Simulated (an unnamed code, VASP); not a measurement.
# NaSrH3 in two plane-wave programs, part 2 of 3

Wanted: the spread between two codes on one cell, functional and k mesh. The cell is generated by rule, not measured, and may not be a known phase. The cell is taken from a series of runs on this material, whose earlier steps may have relaxed, scaled, displaced or heated it; both programs get it as it stands.

VASP 6.6.1 and the unnamed code.

So far: Starting point; the unnamed code: zone-centre phonons, PBEsol.

### Step 3. VASP: zone-centre phonons, PBEsol

Level of this step: PBEsol; plane waves and PAW (Na_pv, Sr_sv, H); invented cell (VASP).

The same cell, functional and mesh now go to VASP, with its own data sets.

Lines of VASP's logs that name or quote its potential files are left out.

INCAR

```
SYSTEM = NaSrH3
PREC = Accurate
ENCUT = 500
EDIFF = 1E-08
NELM = 120
ISMEAR = 0
SIGMA = 0.01
LREAL = .FALSE.
ALGO = Normal
GGA = PS
NBANDS = 30
LORBIT = 11
LWAVE = .FALSE.
LCHARG = .FALSE.
ISIF = 2
IBRION = 8
LEPSILON = .TRUE.
LASPH = .TRUE.
GGA_COMPAT = .FALSE.
EFERMI = MIDGAP
KPAR = 2
```

POSCAR

```
NaSrH3
1.0
   -3.1989487522      4.5424911678      3.0410080430
    3.1989487522     -4.5424911678      3.0410080430
    3.1989487522      4.5424911678     -3.0410080430
Na Sr H
2 2 6
Direct
    0.3006850580      0.0506850580      0.2500000000
    0.6993149420      0.9493149420      0.7500000000
    0.5000000000      0.5000000000      0.0000000000
    0.0000000000      0.5000000000      0.5000000000
    0.0712023354      0.3212023354      0.7500000000
    0.9287976646      0.6787976646      0.2500000000
    0.3458309050      0.0000000000      0.8458309050
    0.6541690950      0.0000000000      0.1541690950
    0.3458309050      0.5000000000      0.3458309050
    0.6541690950      0.5000000000      0.6541690950
```

KPOINTS

```
Automatic mesh
0
Gamma
6 6 6
0 0 0
```

Potentials, in the order of the species: Na_pv, Sr_sv and H (PBE family, release 64).

Command:

```sh
$ mpirun -np 2 vasp_std
```

Log:

```text
[banner, memory and clock lines left out]
running    2 mpi-ranks, on    1 nodes
 distrk:  each k-point on    1 cores,    2 groups
 distr:  one band on    1 cores,    1 groups

 POSCAR found type information on POSCAR NaSrH
 POSCAR found :  3 types and      10 ions
|                                                                             |
|               ----> ADVICE to this user running VASP <----                  |
|                                                                             |
|     You enforced a specific xc type in the INCAR file but a different       |
|     [... a line on the potential file left out ...]
|     I HOPE YOU KNOW WHAT YOU ARE DOING!                                     |
|                                                                             |

 LDA part: xc-table for (Slater+PW92), standard interpolation
 POSCAR, INCAR and KPOINTS ok, starting setup
 FFT: planning ... GRIDC
 FFT: planning ... GRID_SOFT
 FFT: planning ... GRID
 WAVECAR not read
 entering main loop
       N       E                     dE             d eps       ncg     rms          rms(c)
DAV:   1     0.301244357048E+03    0.30124E+03   -0.18502E+04  2824   0.120E+03
DAV:   2    -0.357782964950E+01   -0.30482E+03   -0.29374E+03  2920   0.328E+02
DAV:   3    -0.301540844394E+02   -0.26576E+02   -0.26433E+02  4162   0.961E+01
DAV:   4    -0.315346427773E+02   -0.13806E+01   -0.13734E+01  4464   0.174E+01
DAV:   5    -0.315998278682E+02   -0.65185E-01   -0.65161E-01  4256   0.251E+00    0.275E+01
DAV:   6    -0.294768691104E+02    0.21230E+01   -0.20417E+00  3306   0.524E+00    0.166E+01
DAV:   7    -0.289481360998E+02    0.52873E+00   -0.31501E+00  3826   0.589E+00    0.339E+00
DAV:   8    -0.289442619773E+02    0.38741E-02   -0.29095E-01  3762   0.221E+00    0.884E-01
DAV:   9    -0.289437949617E+02    0.46702E-03   -0.14506E-02  3546   0.710E-01    0.614E-01
DAV:  10    -0.289441737449E+02   -0.37878E-03   -0.34861E-03  4272   0.322E-01    0.146E-01
DAV:  11    -0.289441558061E+02    0.17939E-04   -0.45766E-04  3752   0.169E-01    0.185E-01
DAV:  12    -0.289441559037E+02   -0.97632E-07   -0.19846E-05  4384   0.242E-02    0.652E-02
DAV:  13    -0.289441619343E+02   -0.60306E-05   -0.40272E-05  3426   0.225E-02    0.167E-02
DAV:  14    -0.289441620378E+02   -0.10355E-06   -0.13411E-06  3786   0.658E-03    0.215E-02
DAV:  15    -0.289441621174E+02   -0.79524E-07   -0.22923E-07  4082   0.231E-03    0.917E-03
DAV:  16    -0.289441621944E+02   -0.77028E-07   -0.69132E-08  3044   0.128E-03    0.389E-04
DAV:  17    -0.289441622131E+02   -0.18732E-07   -0.40856E-09  2596   0.419E-04    0.214E-04
DAV:  18    -0.289441622264E+02   -0.13287E-07   -0.11240E-09  2172   0.217E-04    0.600E-05
DAV:  19    -0.289441622310E+02   -0.45434E-08   -0.27890E-10  2166   0.146E-04
   1 F= -.28944162E+02 E0= -.28944162E+02  d E =0.000000E+00
 Linear response reoptimize wavefunctions to high precision
DAV:   1    -0.289441622308E+02    0.15552E-09   -0.99014E-11  2166   0.759E-05
DAV:   2    -0.289441622308E+02   -0.31832E-11   -0.40554E-11  2154   0.433E-05
 Linear response G [H, r] |phi>, progress :
  Direction:   1
       N       E                     dE             d eps       ncg     rms
RMM:   1    -0.125759712361E+03   -0.12576E+03    0.45258E+02  4202   0.155E+02
RMM:   2    -0.127326855021E+03   -0.15671E+01   -0.41210E+01  5043   0.286E+01
RMM:   3    -0.128535636014E+03   -0.12088E+01   -0.10246E+01  5942   0.103E+01
RMM:   4    -0.128872723783E+03   -0.33709E+00   -0.32892E+00  6214   0.440E+00
RMM:   5    -0.128982630124E+03   -0.10991E+00   -0.11812E+00  6433   0.212E+00
RMM:   6    -0.129022332119E+03   -0.39702E-01   -0.46953E-01  6709   0.113E+00
RMM:   7    -0.129037803924E+03   -0.15472E-01   -0.17962E-01  7063   0.663E-01
RMM:   8    -0.129043602381E+03   -0.57985E-02   -0.56851E-02  7270   0.385E-01
RMM:   9    -0.129046232442E+03   -0.26301E-02   -0.28266E-02  7333   0.227E-01
RMM:  10    -0.129046899831E+03   -0.66739E-03   -0.27370E-02  7344   0.139E-01
RMM:  11    -0.129047183851E+03   -0.28402E-03    0.40105E-03  7319   0.871E-02
RMM:  12    -0.129047297759E+03   -0.11391E-03   -0.16405E-03  7241   0.563E-02
RMM:  13    -0.129047337067E+03   -0.39308E-04    0.34187E-03  7186   0.374E-02
RMM:  14    -0.129047359924E+03   -0.22857E-04   -0.10414E-04  7125   0.261E-02
RMM:  15    -0.129047358582E+03    0.13420E-05    0.21731E-03  7067   0.188E-02
RMM:  16    -0.129047364480E+03   -0.58979E-05    0.48082E-04  7030   0.145E-02
RMM:  17    -0.129047367437E+03   -0.29573E-05    0.10703E-03  6984   0.118E-02
RMM:  18    -0.129047360193E+03    0.72439E-05    0.24960E-04  6930   0.103E-02
RMM:  19    -0.129047361924E+03   -0.17306E-05    0.17104E-04  6892   0.927E-03
RMM:  20    -0.129047360363E+03    0.15608E-05    0.50444E-05  6874   0.870E-03
[...]
RMM:   6    -0.165751950999E-01    0.63166E-05    0.36827E-07  9367   0.203E-03    0.887E-04
RMM:   7    -0.165744100384E-01    0.78506E-06    0.41344E-07  9272   0.840E-04    0.200E-04
RMM:   8    -0.165743090214E-01    0.10102E-06    0.26877E-07 10523   0.370E-04    0.731E-05
RMM:   9    -0.165742001333E-01    0.10889E-06    0.96182E-08 10908   0.162E-04    0.512E-05
RMM:  10    -0.165741085646E-01    0.91569E-07    0.24860E-08 10914   0.903E-05    0.348E-05
[...]
RMM:   4    -0.168519857467E-01   -0.56692E-03   -0.10354E-04  5523   0.387E-02    0.984E-03
RMM:   5    -0.169406154042E-01   -0.88630E-04   -0.15549E-05  6141   0.121E-02    0.735E-03
RMM:   6    -0.169372472060E-01    0.33682E-05   -0.22602E-06  6118   0.513E-03    0.240E-03
RMM:   7    -0.169454529156E-01   -0.82057E-05   -0.14392E-06  6202   0.292E-03    0.217E-03
RMM:   8    -0.169433130397E-01    0.21399E-05    0.53123E-07  6422   0.158E-03    0.517E-04
RMM:   9    -0.169418976368E-01    0.14154E-05   -0.47866E-08  6947   0.711E-04    0.165E-04
RMM:  10    -0.169418438409E-01    0.53796E-07    0.54057E-07  7229   0.347E-04    0.121E-04
RMM:  11    -0.169419418951E-01   -0.98054E-07   -0.21563E-07  7518   0.197E-04    0.628E-05
RMM:  12    -0.169420682070E-01   -0.12631E-06   -0.58339E-08  7701   0.119E-04    0.205E-05
RMM:  13    -0.169420932840E-01   -0.25077E-07    0.65092E-09  7612   0.761E-05    0.277E-05
RMM:  14    -0.169420949746E-01   -0.16906E-08   -0.43180E-08  7530   0.554E-05    0.113E-05
 first order change of Fermi-energy  -0.10295E+00
 force on displaced ion       5 direction 3 :   0.000  -0.000  -1.820
 Born effective charge ion    5 direction 3 :   0.000   0.000  -0.998
 Linear response progress:
  Degree of freedom:  10/ 12
       N       E                     dE             d eps       ncg     rms          rms(c)
RMM:   1    -0.167176275514E-01   -0.16718E-01   -0.59409E-03 13994   0.313E-01
RMM:   2    -0.164945980004E-01    0.22303E-03   -0.65876E-04 12701   0.913E-02    0.288E-01
RMM:   3    -0.167938936242E-01   -0.29930E-03   -0.18303E-04 13116   0.460E-02    0.139E-01
RMM:   4    -0.173767249115E-01   -0.58283E-03   -0.14082E-04 13909   0.405E-02    0.207E-02
RMM:   5    -0.175234132928E-01   -0.14669E-03   -0.28023E-05 14162   0.149E-02    0.937E-03
RMM:   6    -0.175173544641E-01    0.60588E-05   -0.38207E-06 15486   0.696E-03    0.398E-03
RMM:   7    -0.175290998988E-01   -0.11745E-04    0.25278E-07 15927   0.371E-03    0.478E-03
RMM:   8    -0.175271712144E-01    0.19287E-05    0.11470E-06 15987   0.202E-03    0.800E-04
RMM:   9    -0.175241311999E-01    0.30400E-05    0.73206E-07 16639   0.108E-03    0.817E-04
RMM:  10    -0.175242471312E-01   -0.11593E-06    0.15655E-06 17168   0.555E-04    0.278E-04
RMM:  11    -0.175241879218E-01    0.59209E-07    0.17989E-06 18351   0.306E-04    0.376E-04
RMM:  12    -0.175242833482E-01   -0.95426E-07    0.14041E-06 18608   0.190E-04    0.650E-05
RMM:  13    -0.175243042802E-01   -0.20932E-07    0.10681E-06 18464   0.125E-04    0.904E-05
RMM:  14    -0.175243572353E-01   -0.52955E-07    0.61560E-07 19276   0.844E-05    0.281E-05
RMM:  15    -0.175243955478E-01   -0.38312E-07    0.39387E-07 18285   0.611E-05    0.558E-06
RMM:  16    -0.175244084125E-01   -0.12865E-07    0.14462E-07 19049   0.473E-05    0.198E-05
RMM:  17    -0.175244104258E-01   -0.20133E-08    0.17252E-07 19036   0.395E-05    0.867E-06
RMM:  18    -0.175244115280E-01   -0.11022E-08    0.14463E-07 17197   0.351E-05    0.166E-05
RMM:  19    -0.175244186080E-01   -0.70800E-08    0.96042E-08 16293   0.328E-05    0.113E-05
 first order change of Fermi-energy  -0.12047E-04
 force on displaced ion       7 direction 1 :  -2.692   0.000  -1.853
 Born effective charge ion    7 direction 1 :  -1.039   0.000  -0.102
 Linear response progress:
  Degree of freedom:  11/ 12
       N       E                     dE             d eps       ncg     rms          rms(c)
RMM:   1    -0.165584646517E-01   -0.16558E-01   -0.87742E-03  7650   0.287E-01
RMM:   2    -0.162379805033E-01    0.32048E-03   -0.53747E-04  7517   0.796E-02    0.171E-01
RMM:   3    -0.165360898399E-01   -0.29811E-03   -0.13187E-04  8031   0.338E-02    0.836E-02
RMM:   4    -0.171123767831E-01   -0.57629E-03   -0.11767E-04  8177   0.327E-02    0.889E-03
RMM:   5    -0.172216896954E-01   -0.10931E-03   -0.18881E-05  9414   0.108E-02    0.709E-03
RMM:   6    -0.172203048358E-01    0.13849E-05   -0.55726E-06  9405   0.509E-03    0.227E-03
RMM:   7    -0.172257278675E-01   -0.54230E-05   -0.12231E-06  9535   0.268E-03    0.285E-03
RMM:   8    -0.172238842809E-01    0.18436E-05   -0.36872E-07  9720   0.158E-03    0.448E-04
RMM:   9    -0.172226180999E-01    0.12662E-05   -0.14183E-07 10788   0.789E-04    0.361E-04
RMM:  10    -0.172225141556E-01    0.10394E-06   -0.27101E-08 10798   0.372E-04    0.120E-04
RMM:  11    -0.172225190145E-01   -0.48589E-08    0.34233E-08 11307   0.213E-04    0.110E-04
 first order change of Fermi-energy  -0.15183E-01
 force on displaced ion       7 direction 2 :   0.000  -1.517  -0.000
 Born effective charge ion    7 direction 2 :   0.000  -0.956   0.000
 Linear response progress:
  Degree of freedom:  12/ 12
       N       E                     dE             d eps       ncg     rms          rms(c)
RMM:   1    -0.166267038657E-01   -0.16627E-01   -0.61455E-03 13812   0.303E-01
RMM:   2    -0.164451588924E-01    0.18154E-03   -0.58635E-04 12684   0.824E-02    0.278E-01
RMM:   3    -0.167444978743E-01   -0.29934E-03   -0.18110E-04 13132   0.428E-02    0.135E-01
RMM:   4    -0.173249253264E-01   -0.58043E-03   -0.12639E-04 13894   0.388E-02    0.178E-02
RMM:   5    -0.174626845019E-01   -0.13776E-03   -0.27510E-05 14370   0.141E-02    0.996E-03
RMM:   6    -0.174558506932E-01    0.68338E-05   -0.11197E-05 15998   0.671E-03    0.428E-03
RMM:   7    -0.174654213779E-01   -0.95707E-05   -0.31624E-06 16053   0.369E-03    0.503E-03
RMM:   8    -0.174645762565E-01    0.84512E-06   -0.23977E-06 16423   0.196E-03    0.623E-04
RMM:   9    -0.174609963856E-01    0.35799E-05   -0.22760E-06 16915   0.106E-03    0.786E-04
RMM:  10    -0.174609039759E-01    0.92410E-07   -0.14638E-06 17212   0.520E-04    0.257E-04
RMM:  11    -0.174607647354E-01    0.13924E-06   -0.48868E-07 17587   0.293E-04    0.373E-04
RMM:  12    -0.174608560677E-01   -0.91332E-07   -0.59115E-07 18392   0.185E-04    0.598E-05
RMM:  13    -0.174608025417E-01    0.53526E-07   -0.27355E-07 18570   0.120E-04    0.115E-04
RMM:  14    -0.174607698148E-01    0.32727E-07   -0.54687E-08 18861   0.822E-05    0.174E-05
RMM:  15    -0.174607814564E-01   -0.11642E-07   -0.96710E-09 18776   0.618E-05    0.206E-05
RMM:  16    -0.174607796140E-01    0.18423E-08   -0.74560E-08 18890   0.494E-05    0.920E-06
 first order change of Fermi-energy   0.15460E-04
 force on displaced ion       7 direction 3 :  -1.853   0.000  -2.392
 Born effective charge ion    7 direction 3 :  -0.066  -0.000  -0.970
 Born effective charges drift removed
 Linear response finished
```

(Continued in part 3 of 3.)

[Lines on the potential files, build, host, timing and source positions are cut from VASP's logs without a mark.]

[Logs are printed without paths, hosts, clocks, repeated set-up lines and the standing remarks that a program may print on its own settings, such as how far it seeks lower states.]

[Hosts, paths, dates, database ids (printed as entryN), source tags and the programs' standing remarks are cut or masked in the printed files.]

[VASP runs that did not converge can be left out without a line of their own.]
